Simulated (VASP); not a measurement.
TaSi$_{2}$ (space group P6_422): the measured cell of entry 1532207 of the Crystallography Open Database is

```
CELL_PARAMETERS angstrom
      4.78390     0.00000     0.00000
     -2.39195     4.14298     0.00000
      0.00000     0.00000     6.57000
ATOMIC_POSITIONS crystal
  Ta 0.50000 0.00000 0.00000
  Ta 0.50000 0.50000 0.66667
  Ta 0.00000 0.50000 0.33333
  Si 0.15897 0.31794 0.00000
  Si 0.84103 0.15897 0.66667
  Si 0.68206 0.84103 0.33333
  Si 0.84103 0.68206 0.00000
  Si 0.15897 0.84103 0.66667
  Si 0.31794 0.15897 0.33333
```

Level of theory: r2SCAN+rVV10, VASP's PBE PAW potentials (set 64) (plane waves; VASP). Run with 400 eV cut-off, 8×8×5 Γ-centred mesh, tetrahedra with Blöchl corrections, potentials Ta_pv Si.

The calculation is for a static lattice at zero pressure; the measurement, whose temperature isn't given here, holds thermal and zero-point expansion. The entry's conditions were not checked, so it may have been measured under pressure.

### Question
How far does the relaxed conventional cell lie from the measured one?

### Answer

```csv
,measured,computed,difference
a (Å),4.784,4.770,-0.3 %
c (Å),6.570,6.562,-0.1 %
V (Å³/atom),14.47,14.37,-0.7 %
```

The structure comes from a measured TaSi2 entry (P6_422) of the Crystallography Open Database, whose conditions weren't checked. It was relaxed first. Symmetry was kept, so distortions that lower it aren't found. The electron count is odd and the run is not spin-polarised, which forces a metal.
